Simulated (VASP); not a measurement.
These are PBE GGA + U (Dudarev) with spin-orbit coupling, VASP's PBE PAW potentials (set 64) (plane waves; VASP 6.6.1) values and carry that method's errors.

A VASP calculation is set up with these files.

**KPOINTS**
```
K-points
0
Gamma
7 7 7
```

KPOINTS_OPT:
```
k-points along high-symmetry lines
8
Line-mode
Reciprocal
  0.000000   0.000000   0.000000 ! GAMMA
  0.000000   0.500000   0.000000 ! X

  0.000000   0.500000   0.000000 ! X
  0.500000   0.500000   0.000000 ! M

  0.500000   0.500000   0.000000 ! M
  0.000000   0.000000   0.000000 ! GAMMA

  0.000000   0.000000   0.000000 ! GAMMA
  0.500000   0.500000   0.500000 ! R

  0.500000   0.500000   0.500000 ! R
  0.000000   0.500000   0.000000 ! X

  0.500000   0.500000   0.500000 ! R
  0.500000   0.500000   0.000000 ! M
```

File POSCAR:
```
SrVO3
1
    3.8821344164     0.0000000000     0.0000000000
    0.0000000000     3.8821344164     0.0000000000
    0.0000000000     0.0000000000     3.8821344164
Sr V O
1 1 3
Direct
  0.0000000000   0.0000000000   0.0000000000
  0.5000000000   0.5000000000   0.5000000000
  0.5000000000   0.0000000000   0.5000000000
  0.0000000000   0.5000000000   0.5000000000
  0.5000000000   0.5000000000   0.0000000000
```

INCAR:
```
SYSTEM = SrVO3
PREC = Accurate
ENCUT = 520
EDIFF = 1E-6
NELM = 100
ALGO = Normal
LREAL = .FALSE.
LASPH = .TRUE.
ISMEAR = 0
SIGMA = 0.05
GGA = PE
LDAU = .TRUE.
LDAUTYPE = 2
LDAUL = -1 2 -1
LDAUU = 0 3.25 0
LDAUJ = 0 0 0
LDAUPRINT = 1
LMAXMIX = 4
LWAVE = .FALSE.
LCHARG = .FALSE.
LSORBIT = .TRUE.
MAGMOM = 0 0 0 0 0 0 0 0 0 0 0 0 0 0 0
GGA_COMPAT = .FALSE.
```

POTCAR, in this order: Sr_sv V_sv O (PBE.64 set). Program: vasp_ncl.

The run wrote:

OUTCAR:
```
 ion  position               nearest neighbor table
   1  0.000  0.000  0.000-   3 2.75   4 2.75   5 2.75   3 2.75   4 2.75   4 2.75   5 2.75   4 2.75
                             3 2.75   5 2.75   3 2.75   5 2.75   2 3.36   2 3.36   2 3.36   2 3.36
   2  0.500  0.500  0.500-   3 1.94   4 1.94   5 1.94   5 1.94   3 1.94   4 1.94   1 3.36   1 3.36
                             1 3.36   1 3.36   1 3.36   1 3.36   1 3.36   1 3.36
   3  0.500  0.000  0.500-   2 1.94   2 1.94   1 2.75   1 2.75   1 2.75   1 2.75
   4  0.000  0.500  0.500-   2 1.94   2 1.94   1 2.75   1 2.75   1 2.75   1 2.75
   5  0.500  0.500  0.000-   2 1.94   2 1.94   1 2.75   1 2.75   1 2.75   1 2.75
  LATTYP: Found a simple cubic cell.
 ALAT       =     3.8821344164
 Subroutine PRICEL returns:
 Original cell was already a primitive cell.
 Subroutine GETGRP returns: Found 48 space group operations
The static configuration has the point symmetry O_h .
The dynamic configuration has the point symmetry O_h .
The overall configuration has the point symmetry O_h .
 Subroutine INISYM returns: Found 48 space group operations
 Subroutine IBZKPT returns following result:
 Found     20 irreducible k-points:

 Following reciprocal coordinates:
            Coordinates               Weight
  0.000000  0.000000  0.000000      1.000000
  0.142857  0.000000  0.000000      6.000000
  0.285714  0.000000  0.000000      6.000000
...
```

**OSZICAR**
```
       N       E                     dE             d eps       ncg     rms          rms(c)
DAV:   1     0.492866871496E+03    0.49287E+03   -0.23318E+04  1920   0.180E+03
DAV:   2    -0.391019912436E+01   -0.49678E+03   -0.48563E+03  2288   0.508E+02
DAV:   3    -0.454557860944E+02   -0.41546E+02   -0.41240E+02  2336   0.154E+02
DAV:   4    -0.473302697930E+02   -0.18745E+01   -0.18635E+01  2976   0.266E+01
DAV:   5    -0.473850185192E+02   -0.54749E-01   -0.54692E-01  2848   0.390E+00    0.388E+01
DAV:   6    -0.373308987722E+02    0.10054E+02   -0.87773E+01  2560   0.759E+01    0.208E+01
DAV:   7    -0.366883241486E+02    0.64257E+00   -0.23464E+01  2312   0.499E+01    0.176E+01
DAV:   8    -0.360294889459E+02    0.65884E+00   -0.27987E+00  2336   0.166E+01    0.454E+00
DAV:   9    -0.360654679231E+02   -0.35979E-01   -0.30654E-01  2608   0.418E+00    0.194E+00
DAV:  10    -0.360399670315E+02    0.25501E-01   -0.14053E-01  2312   0.421E+00    0.446E-01
DAV:  11    -0.360399185126E+02    0.48519E-04   -0.42612E-03  2456   0.507E-01    0.209E-01
DAV:  12    -0.360406294206E+02   -0.71091E-03   -0.66578E-03  2200   0.570E-01    0.245E-01
DAV:  13    -0.360400478826E+02    0.58154E-03   -0.31341E-03  2400   0.550E-01    0.937E-02
DAV:  14    -0.360400416386E+02    0.62440E-05   -0.25678E-04  2088   0.128E-01    0.303E-02
DAV:  15    -0.360400411724E+02    0.46618E-06   -0.16616E-05  2816   0.331E-02    0.159E-02
DAV:  16    -0.360400406726E+02    0.49977E-06   -0.16618E-06  1536   0.899E-03
   1 F= -.36040041E+02 E0= -.36038421E+02  d E =-.323925E-02  mag=     0.0000    -0.0000     0.0000
       N       E                     dE             ncg
       N       E                     dE             ncg
       N       E                     dE             ncg
```

File OUTCAR:
```
------------------------ aborting loop because EDIFF is reached ----------------------------------------
  FORCE on cell =-STRESS in cart. coord.  units (eV):
  Direction    XX          YY          ZZ          XY          YZ          ZX
  --------------------------------------------------------------------------------------
  Total       -0.0076805     -0.0076805     -0.0076805      0.0000000      0.0000000     -0.0000000
  in kB       -0.2103229     -0.2103229     -0.2103229      0.0000000      0.0000000     -0.0000000
  external PRESSURE =      -0.2103229 kB  Pullay stress =       0.0000000 kB
  volume of cell :       58.51
      direct lattice vectors                 reciprocal lattice vectors
     3.882134416  0.000000000  0.000000000     0.257590256  0.000000000  0.000000000
     0.000000000  3.882134416  0.000000000     0.000000000  0.257590256  0.000000000
     0.000000000  0.000000000  3.882134416     0.000000000  0.000000000  0.257590256
 POSITION                                       TOTAL-FORCE (eV/Angst)
 -----------------------------------------------------------------------------------
      0.00000      0.00000      0.00000         0.000000      0.000000      0.000000
      1.94107      1.94107      1.94107         0.000000      0.000000      0.000000
      1.94107      0.00000      1.94107         0.000000      0.000000      0.000000
      0.00000      1.94107      1.94107         0.000000      0.000000      0.000000
      1.94107      1.94107      0.00000         0.000000      0.000000      0.000000
 -----------------------------------------------------------------------------------
    total drift:                                0.000000      0.000000      0.000000
  FREE ENERGIE OF THE ION-ELECTRON SYSTEM (eV)
  ---------------------------------------------------
  free  energy   TOTEN  =       -36.0400406726 eV

  energy  without entropy=      -36.0368014178  energy(sigma->0) =      -36.03842105

 Ion:    1  E_soc:     -0.1743085

 Ion:    2  E_soc:     -0.0186993

 Ion:    3  E_soc:     -0.0002357

 Ion:    4  E_soc:     -0.0002357

 Ion:    5  E_soc:     -0.0002357
```
(Selected blocks of OUTCAR.)

### OUTCAR
```
 val. band max:        6.0474650562   @ k =   0.4286   0.1429   0.1429

 cond. band min:       6.0820270374   @ k =   0.1429   0.1429   0.1429


 Fermi energy:         6.0572244374

 k-point     1 :       0.0000    0.0000    0.0000
  band No.  band energies     occupation
      1     -60.4329      1.00000
      2     -60.4329      1.00000
      3     -34.7808      1.00000
      4     -34.7808      1.00000
      5     -33.9554      1.00000
      6     -33.9554      1.00000
      7     -33.9554      1.00000
      8     -33.9554      1.00000
      9     -28.5482      1.00000
     10     -28.5482      1.00000
     11     -13.5716      1.00000
     12     -13.5716      1.00000
     13     -12.3695      1.00000
     14     -12.3695      1.00000
     15     -12.3695      1.00000
     16     -12.3695      1.00000
     17     -11.2991      1.00000
     18     -11.2991      1.00000
     19     -10.1916      1.00000
     20     -10.1916      1.00000
     21     -10.1916      1.00000
     22     -10.1916      1.00000
     23       0.8336      1.00000
     24       0.8336      1.00000
     25       0.9191      1.00000
     26       0.9191      1.00000
     27       0.9191      1.00000
     28       0.9191      1.00000
     29       2.8917      1.00000
     30       2.8917      1.00000
     31       2.8917      1.00000
     32       2.8917      1.00000
     33       2.9081      1.00000
     34       2.9081      1.00000
     35       3.6039      1.00000
     36       3.6039      1.00000
     37       3.6705      1.00000
     38       3.6705      1.00000
     39       3.6705      1.00000
     40       3.6705      1.00000
     41       5.2307      1.00000
     42       5.2307      1.00000
     43       5.2307      1.00000
     44       5.2307      1.00000
     45       5.3838      1.00000
     46       5.3838      1.00000
     47       7.3380      0.00000
     48       7.3380      0.00000

 k-point     2 :       0.1429    0.0000    0.0000
  band No.  band energies     occupation
...
```

The compound is SrVO3 in the cubic perovskite structure. It was relaxed first. The run started from zero moments and stayed non-magnetic; magnetic states were not tried here. The result is a metal, as SrVO3 is in experiment: the "val. band max" and "cond. band min" in the log are only the mesh's levels next to the Fermi energy, not the edges of a gap.
